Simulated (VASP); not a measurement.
MnN (relaxed from the zinc blende structure, space group F-43m): computed properties

Computed with PBEsol GGA, VASP's PBE PAW potentials (set 64) (plane waves; VASP).

| Item | Result |
|---|---|
| space group | F-43m (216) |
| cell | a = 4.206 Å, b = 4.206 Å, c = 4.206 Å, α = 90.00°, β = 90.00°, γ = 90.00° |
| volume per atom | 9.30 Å³/atom |
| band gap (over mesh and band path) | none (metal, semimetal or under 0.01 eV) |
| density | 6.15 g/cm³ |

```xyz
2
Lattice="0.0000 2.1030 2.1030 2.1030 0.0000 2.1030 2.1030 2.1030 0.0000" Properties=species:S:1:pos:R:3 pbc="T T T"
Mn     2.1030     0.0000     2.1030
N      1.0515     1.0515     1.0515
```

The structure was generated: MnN was put into the zinc blende type (F-43m), which need not be its known phase. It was relaxed first, which changed the volume by -35 %. Symmetry was kept, so distortions that lower it aren't found. No magnetic moments were set and no magnetic orders were compared, though Mn compounds are often magnetic: a magnetic state could be lower in energy, with another cell size and electronic structure.
